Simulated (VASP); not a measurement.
# Si48C47 (a cell with a defect) in VASP: single point with PBEsol

Aim: the single point of Si48C47 (a cell with a defect) with PBEsol.

All numbers are computed with VASP 6.6.1; they aren't measurements. Logs are shortened: lines on timing, memory, paths and dates and some standing lists are left out, and cuts for length are marked.

### Step 1. The cell of the first run

The cell holds a defect, 95 atoms: a = 9.228 Å, b = 10.656 Å, c = 10.095 Å, α = 90.00°, β = 90.00°, γ = 90.00°.

### Step 2. Single point, PBEsol

Contents of INCAR:

```
SYSTEM = Si48C47
PREC = Accurate
ENCUT = 520
EDIFF = 1E-7
ISMEAR = -1
SIGMA = 0.05
LREAL = Auto
LASPH = .TRUE.
NELM = 100
ALGO = Normal
ISIF = 2
LWAVE = .FALSE.
LCHARG = .TRUE.
GGA = PS
LELF = .TRUE.
LVHAR = .TRUE.
NBANDS = 243
ISYM = 0
```

Contents of KPOINTS:

```
Automatic mesh
0
Gamma
  1 1 1
  0.25 0.25 0.25
```

Contents of POSCAR:

```
Si48C47
1.0
    9.2280510000      0.0000000000      0.0000000000
    0.0000000000     10.6556360000      0.0000000000
    0.0000000000      0.0000000000     10.0951400000
Si C
48 47
Direct
    0.9997740000      0.1665360000      0.0002330000
    0.0010660000      0.1646910000      0.5003270000
    0.3333180000      0.1672770000      0.0009620000
    0.3378410000      0.1700610000      0.5005280000
    0.1667090000      0.4170600000      0.9991830000
    0.1710850000      0.4169570000      0.4995280000
    0.9988740000      0.6668530000      0.9986580000
    0.0007760000      0.6668070000      0.4995730000
    0.6663700000      0.1667950000      0.0012550000
    0.6684720000      0.1648990000      0.5012040000
    0.4994980000      0.4189060000      0.0026980000
    0.5197490000      0.4251080000      0.5084150000
    0.3297380000      0.6682150000      0.9956820000
    0.3368880000      0.6652440000      0.4798910000
    0.1657740000      0.9171270000      0.9978420000
    0.1660150000      0.9174930000      0.4988640000
    0.8338220000      0.4164370000      0.0017220000
    0.8393580000      0.4141580000      0.5007850000
    0.6634590000      0.6660700000      0.0023830000
    0.6663130000      0.6479120000      0.5079910000
    0.4989050000      0.9166930000      0.9989780000
    0.4996900000      0.9145300000      0.4993460000
    0.8319540000      0.9164190000      0.0008320000
    0.8305350000      0.9112650000      0.5004570000
    0.1658340000      0.0851770000      0.2498820000
    0.1679140000      0.0828240000      0.7495080000
    0.9998510000      0.3335780000      0.2502820000
    0.0017480000      0.3324370000      0.7503150000
    0.4992910000      0.0839630000      0.2503600000
    0.5008110000      0.0828490000      0.7503140000
    0.3339870000      0.3362590000      0.2521950000
    0.3351260000      0.3327520000      0.7513490000
    0.1607440000      0.5844410000      0.2467290000
    0.1696550000      0.5825140000      0.7448900000
    0.9976980000      0.8339580000      0.2491020000
    0.0005100000      0.8325820000      0.7493920000
    0.8318050000      0.0833260000      0.2507030000
    0.8340990000      0.0821070000      0.7504810000
    0.6659870000      0.3351840000      0.2519040000
    0.6691830000      0.3320040000      0.7532580000
    0.4811130000      0.5924140000      0.2555990000
    0.5019990000      0.5822340000      0.7509530000
    0.3291030000      0.8366950000      0.2462770000
    0.3348700000      0.8316440000      0.7445640000
    0.8291540000      0.5830670000      0.2510430000
    0.8358170000      0.5820760000      0.7524710000
    0.6630060000      0.8318020000      0.2519700000
    0.6672850000      0.8323190000      0.7510330000
    0.9985700000      0.1672080000      0.1881860000
    0.0008190000      0.1655880000      0.6881440000
    0.3329730000      0.1687560000      0.1892370000
    0.3347700000      0.1666430000      0.6881350000
    0.1658650000      0.4174980000      0.1872280000
    0.1686690000      0.4153950000      0.6871380000
    0.9944800000      0.6674830000      0.1863780000
    0.0016160000      0.6659460000      0.6871070000
    0.6654140000      0.1680960000      0.1889070000
    0.6680250000      0.1659190000      0.6890730000
    0.4985670000      0.4219790000      0.1933000000
    0.5032280000      0.4146430000      0.6936440000
    0.3221980000      0.6719050000      0.1798850000
    0.3394690000      0.6637060000      0.6765070000
    0.1632710000      0.9193400000      0.1858960000
    0.1671850000      0.9159680000      0.6863130000
    0.8328220000      0.4169390000      0.1890390000
    0.8353490000      0.4157280000      0.6889870000
    0.6592140000      0.6654940000      0.1929000000
    0.6700280000      0.6654340000      0.6931370000
    0.4980290000      0.9174110000      0.1870270000
    0.5013450000      0.9162340000      0.6869900000
    0.8299910000      0.9164490000      0.1889380000
    0.8334970000      0.9152910000      0.6880770000
    0.1695540000      0.0853910000      0.4378280000
    0.1668090000      0.0839200000      0.9374590000
    0.0050150000      0.3311720000      0.4381220000
    0.0001090000      0.3331140000      0.9381390000
    0.5018210000      0.0824130000      0.4383030000
    0.4997920000      0.0836330000      0.9382510000
    0.3438170000      0.3416580000      0.4398850000
    0.3337680000      0.3337960000      0.9394790000
    0.1649760000      0.5828010000      0.4344140000
    0.1655090000      0.5832350000      0.9334510000
    0.9995840000      0.8329550000      0.4370260000
    0.9988140000      0.8335530000      0.9372020000
    0.8333560000      0.0795500000      0.4385940000
    0.8329160000      0.0830510000      0.9385650000
    0.6735300000      0.3306390000      0.4390510000
    0.6666540000      0.3337970000      0.9410020000
    0.4974340000      0.5842940000      0.9382880000
    0.3316280000      0.8356150000      0.4338700000
    0.3324300000      0.8337740000      0.9332060000
    0.8374950000      0.5800590000      0.4381700000
    0.8319040000      0.5829300000      0.9401050000
    0.6614030000      0.8223130000      0.4397300000
    0.6655810000      0.8328440000      0.9391760000
```

Potentials or basis: VASP PAW PBE potentials, release 64 (Si, C).

Started as:

```console
cat potpaw_PBE.64/Si/POTCAR potpaw_PBE.64/C/POTCAR > POTCAR
mpirun -np 1 vasp_std > vasp.out
```

OUTCAR:

```text
SYSTEM = Si48C47
   PREC = Accurate
   ENCUT = 520
   EDIFF = 1E-7
   ISMEAR = -1
   LREAL = Auto
   LASPH = .TRUE.
   NELM = 100
   ISIF = 2
   GGA = PS
   ISYM = 0

 ion  position               nearest neighbor table
   1  1.000  0.167  0.000-  76 1.88  86 1.88  74 1.88  49 1.90  15 3.07  17 3.07  25 3.07   9 3.08
                             3 3.08  28 3.08   5 3.08  23 3.08  38 3.08  27 3.09  37 3.10  26 3.10
   2  0.001  0.165  0.500-  73 1.88  75 1.88  50 1.90  85 1.90  16 3.04  18 3.05  10 3.07  25 3.07
                            26 3.08  38 3.09  37 3.09  28 3.09  27 3.10   4 3.11   6 3.11  24 3.13
   3  0.333  0.167  0.001-  80 1.88  78 1.89  74 1.89  51 1.90   9 3.07   5 3.07  32 3.08  21 3.08
                            25 3.08  29 3.08   1 3.08  15 3.08  11 3.09  26 3.10  30 3.10  31 3.11
   4  0.338  0.170  0.501-  77 1.89  52 1.89  73 1.90  79 1.93   6 3.05  10 3.05  32 3.07  31 3.07
                            29 3.07  30 3.08  26 3.10  22 3.11   2 3.11  25 3.12  16 3.12
   5  0.167  0.417  0.999-  80 1.88  76 1.88  82 1.89  53 1.90  13 3.07  33 3.07  11 3.07  17 3.07
                            28 3.07   3 3.07  32 3.08   7 3.08   1 3.08  27 3.10  31 3.11  34 3.11
   6  0.171  0.417  0.500-  79 1.88  81 1.89  75 1.89  54 1.89  31 3.04  34 3.04   4 3.05  18 3.06
                            14 3.06   8 3.09  32 3.09  27 3.10  28 3.11   2 3.11  33 3.12
   7  0.999  0.667  0.999-  93 1.88  84 1.88  82 1.90  55 1.90  46 3.04  33 3.05  13 3.05  17 3.07
                            23 3.07  36 3.07   5 3.08  15 3.08  35 3.09  19 3.10  45 3.12  34 3.14
   8  0.001  0.667  0.500-  92 1.87  81 1.88  83 1.88  56 1.89  24 3.04  34 3.06  16 3.08  33 3.08
                            18 3.08  36 3.08   6 3.09  35 3.09  20 3.09  45 3.10  46 3.11  14 3.11
   9  0.666  0.167  0.001-  88 1.88  78 1.88  86 1.89  57 1.89  40 3.06   3 3.07  23 3.07  37 3.08
[... 124 lines left out ...]
  94  0.661  0.822  0.440-  22 1.89  47 1.90  24 1.93  20 1.98
  95  0.666  0.833  0.939-  21 1.88  23 1.88  19 1.89  48 1.90

IMPORTANT INFORMATION: All symmetrisations will be switched off!
NOSYMM: (Re-)initialisation of all symmetry stuff for point group C_1.

----------------------------------------------------------------------------------------

                                     Primitive cell

  volume of cell :     992.6627

  direct lattice vectors                    reciprocal lattice vectors
     9.228051000  0.000000000  0.000000000     0.108365244  0.000000000  0.000000000
     0.000000000 10.655636000  0.000000000     0.000000000  0.093847050  0.000000000
     0.000000000  0.000000000 10.095140000     0.000000000  0.000000000  0.099057566

  length of vectors
     9.228051000 10.655636000 10.095140000     0.108365244  0.093847050  0.099057566

  position of ions in fractional coordinates (direct lattice)
     0.999774000  0.166536000  0.000233000
     0.001066000  0.164691000  0.500327000
     0.333318000  0.167277000  0.000962000
     0.337841000  0.170061000  0.500528000
     0.166709000  0.417060000  0.999183000
     0.171085000  0.416957000  0.499528000
[... 87 lines left out ...]
     0.661403000  0.822313000  0.439730000
     0.665581000  0.832844000  0.939176000

  ion indices of the primitive-cell ions
   primitive index   ion index
                 1           1
                 2           2
                 3           3
                 4           4
                 5           5
                 6           6
[... 87 lines left out ...]
                94          94
                95          95

----------------------------------------------------------------------------------------

 KPOINTS: Automatic mesh

Automatic generation of k-mesh.
 Grid dimensions read from file:
 generate k-points for:    1    1    1

 Generating k-lattice:

  Cartesian coordinates                     Fractional coordinates (reciprocal lattice)
[... 30 lines left out ...]
   PREC   = accura    normal or accurate (medium, high low for compatibility)
   ISTART =      0    job   : 0-new  1-cont  2-samecut
   ICHARG =      2    charge: 1-file 2-atom 10-const
   ISPIN  =      1    spin polarized calculation?
   LNONCOLLINEAR =      F non collinear calculations
   LSORBIT =      F    spin-orbit coupling
   LASPH  =      T    aspherical Exc in radial PAW
   ENCUT  =  520.0 eV  38.22 Ry    6.18 a.u.  17.16 19.81 18.77*2*pi/ulx,y,z
   NELM   =    100;   NELMIN=  2; NELMDL= -5     # of ELM steps
   EDIFF  = 0.1E-06   stopping-criterion for ELM
   LREAL  =      T    real-space projection
   EDIFFG = 0.1E-05   stopping-criterion for IOM
   NSW    =      0    number of steps for IOM
   IBRION =     -1    ionic relax: 0-MD 1-quasi-New 2-CG
   NFREE  =      0    steps in history (QN), initial steepest desc. (CG)
   ISIF   =      2    stress and relaxation
   ISYM   =      0    0-nonsym 1-usesym 2-fastsym
   POTIM  = 0.5000    time-step for ionic-motion
   TEBEG  =    0.0;   TEEND  =   0.0 temperature during run
   PSTRESS=    0.0 pullay stress
   NELECT =     380.0000    total number of electrons
   NUPDOWN=      -1.0000    fix difference up-down
   EMIN   =  10.00;   EMAX   =-10.00  energy-range for DOS
   EFERMI =   0.00;   METHOD = LEGACY
   ISMEAR =    -1;   SIGMA  =   0.05  broadening in eV -4-tet -1-fermi 0-gaus
   EFERMI_NEDOS =   21; number of points for ismear=-14 and -15
   IALGO  =     38    algorithm
   IMIX   =      4    mixing-type and parameters
     AMIX     =   0.40;   BMIX     =  1.00
     AMIX_MAG =   1.60;   BMIX_MAG =  1.00
  volume/ion in A,a.u.               =      10.45        70.51
  Fermi-wavevector in a.u.,A,eV,Ry     =   1.188691  2.246299 19.224830  1.412985
  Thomas-Fermi vector in A             =   2.324814
   LORBIT       =      0    0 simple, 1 ext, 2 COOP (PROOUT), +10 PAW based schemes
   GGA     = PS    functional components
   LHFCALC =     F    Hartree Fock is set to
   AEXX    =    0.0000 exact exchange contribution
   IVDW    =     0    specifies the selected vdW correction
   LEPSILON=     F    determine dielectric tensor
   LRPA    =     F    only Hartree local field effects (RPA)
 non-spin polarized calculation
  energy-cutoff  :      520.00
  volume of cell :      992.66
 maximum number of plane-waves:     26715
 NGX is ok and might be reduce to    70
   NGX = 35   NGY = 39   NGZ = 37

 number of electron     380.0000004 magnetization

 Free energy of the ion-electron system (eV)
  ---------------------------------------------------
  ext. energy  EPLUGINS =         0.00000000
  ---------------------------------------------------
  free energy    TOTEN  =      -749.78784883 eV

  energy without entropy =     -749.78783221  energy(sigma->0) =     -749.78784052

 E-fermi :   9.6421     XC(G=0): -11.4698

 val. band max:        9.0570418214   @ k =   0.2500   0.2500   0.2500
 cond. band min:      10.2304288482   @ k =   0.2500   0.2500   0.2500
 fundamental gap:      1.1733870268
 Fermi energy:         9.6421144413

 k-point     1 :       0.2500    0.2500    0.2500
  band No.  band energies     occupation
      1      -7.1719      2.00000
      2      -6.6536      2.00000
      3      -6.5622      2.00000
      4      -6.4471      2.00000
      5      -6.0468      2.00000
      6      -5.9523      2.00000
[... 809 lines left out ...]
    201      11.8551      0.00000
    202      11.9905      0.00000
 [bands above 202 left out]

------------------------ aborting loop because EDIFF is reached ----------------------------------------

  FORCE on cell =-STRESS in cart. coord.  units (eV):
  Direction    XX          YY          ZZ          XY          YZ          ZX
  --------------------------------------------------------------------------------------
  -------------------------------------------------------------------------------------
  Total        1.2236359     -5.8831592      1.1881765     -7.6350969     -5.0287742      8.6105637
  in kB        1.9749726     -9.4955357      1.9177405    -12.3231980     -8.1165414     13.8976208
  external PRESSURE =      -1.8676075 kB  Pullay stress =       0.0000000 kB

 VOLUME and BASIS-vectors are now :
 -----------------------------------------------------------------------------
  energy-cutoff  :      520.00
  volume of cell :      992.66
      direct lattice vectors                 reciprocal lattice vectors
     9.228051000  0.000000000  0.000000000     0.108365244  0.000000000  0.000000000
     0.000000000 10.655636000  0.000000000     0.000000000  0.093847050  0.000000000
     0.000000000  0.000000000 10.095140000     0.000000000  0.000000000  0.099057566

 POSITION                                       TOTAL-FORCE (eV/Angst)
 -----------------------------------------------------------------------------------
      9.22597      1.77455      0.00235        -0.004783      0.000224      0.003079
      0.00984      1.75489      5.05087         0.014583      0.000421      0.000543
      3.07588      1.78244      0.00971        -0.009034      0.000266     -0.001242
      3.11761      1.81211      5.05290         0.000118      0.009635      0.007408
      1.53840      4.44404     10.08689        -0.014882     -0.002876      0.005751
      1.57878      4.44294      5.04281         0.007295      0.004478     -0.007623
[... 87 lines left out ...]
      6.10346      8.76227      4.43914         0.007072     -0.059028      0.000132
      6.14202      8.87448      9.48111         0.017630      0.002395      0.006801
 -----------------------------------------------------------------------------------
    total drift:                                0.015124     -0.033760     -0.027303

  FREE ENERGIE OF THE ION-ELECTRON SYSTEM (eV)
  ---------------------------------------------------
  free  energy   TOTEN  =      -749.7878488343 eV

  energy  without entropy=     -749.7878322121  energy(sigma->0) =     -749.78784052
```

Run time: 39 min. Hardware: 1 thread of Intel Xeon Platinum 8375C at 2.90GHz (Ice Lake), shared host; peak memory 1.2 GiB.

Results:

```yaml
Free_energy: -749.7878 eV
Pressure: -0.2 GPa
Largest_force: 0.088 eV/Å
Band_gap_on_the_k_mesh: 1.17 eV
```

Forces in eV/Å, atoms in the order of the input:
```
Si  -0.005  0.000  0.003
Si   0.015  0.000  0.001
Si  -0.009  0.000 -0.001
Si   0.000  0.010  0.007
Si  -0.015 -0.003  0.006
Si   0.007  0.004 -0.008
Si   0.002 -0.005 -0.001
Si   0.035  0.005  0.017
Si  -0.007 -0.001  0.002
Si   0.004  0.001  0.004
Si  -0.009  0.000  0.011
Si  -0.037 -0.008 -0.010
Si  -0.005 -0.001  0.002
Si   0.061 -0.013 -0.022
Si  -0.005 -0.006  0.003
Si   0.023  0.013  0.002
Si  -0.002 -0.002 -0.007
Si   0.020 -0.009  0.010
Si   0.006 -0.001 -0.001
Si  -0.021  0.046 -0.026
Si  -0.010 -0.003 -0.001
Si  -0.014 -0.006  0.007
Si  -0.006 -0.002 -0.001
Si   0.011  0.006 -0.010
Si   0.010  0.002  0.000
Si   0.012 -0.006  0.001
Si   0.013  0.000  0.001
Si   0.014  0.002  0.002
Si   0.007  0.001  0.003
Si   0.007  0.003  0.002
Si   0.000 -0.005 -0.006
Si   0.019 -0.007 -0.008
Si   0.010 -0.005 -0.007
Si   0.011  0.005 -0.007
Si   0.016  0.003 -0.001
Si   0.015 -0.002 -0.001
Si   0.017 -0.008 -0.002
Si   0.015 -0.005  0.002
Si   0.014 -0.008  0.003
Si   0.002  0.003  0.000
Si   0.023  0.013  0.016
Si   0.017  0.006  0.010
Si   0.009  0.001 -0.005
Si   0.009 -0.001  0.000
Si   0.015  0.010 -0.003
Si   0.013  0.004 -0.007
Si   0.017  0.006 -0.006
Si   0.010  0.003 -0.002
C   -0.014  0.006  0.001
C   -0.007  0.006  0.002
C   -0.014 -0.001  0.008
C   -0.010 -0.006  0.002
C    0.005 -0.004 -0.003
C   -0.016  0.001  0.009
C   -0.014 -0.003  0.012
C   -0.012  0.014 -0.005
C   -0.009  0.006  0.011
C   -0.011  0.000 -0.005
C   -0.017 -0.003  0.007
C    0.005  0.001 -0.003
C   -0.025 -0.015  0.009
C   -0.010  0.001  0.016
C   -0.019 -0.002 -0.012
C   -0.007  0.003  0.011
C   -0.012  0.005  0.007
C   -0.014 -0.002 -0.002
C   -0.004  0.002 -0.004
C   -0.025 -0.020  0.004
C   -0.011  0.005 -0.001
C   -0.004  0.009  0.006
C   -0.011  0.012  0.001
C   -0.016  0.007  0.006
C   -0.026  0.012 -0.003
C    0.008  0.010  0.001
C   -0.020 -0.001 -0.001
C    0.008 -0.002 -0.003
C    0.015 -0.003 -0.015
C    0.001 -0.006 -0.001
C    0.018  0.018  0.006
C    0.015  0.001  0.004
C   -0.038 -0.069 -0.037
C   -0.003 -0.001  0.011
C   -0.027  0.009 -0.013
C   -0.003 -0.001 -0.001
C   -0.015 -0.038 -0.002
C    0.002  0.004 -0.007
C    0.004  0.003 -0.010
C   -0.008  0.000  0.012
C   -0.005  0.000 -0.008
C   -0.003  0.027  0.014
C    0.016 -0.003 -0.002
C   -0.025  0.025  0.008
C   -0.005  0.009 -0.010
C    0.007 -0.059  0.000
C    0.018  0.002  0.007
```

Caveat: the k points lie up to 0.68 Å⁻¹ apart; the PAW data sets were made with another functional, which shifts forces and pressure a little.
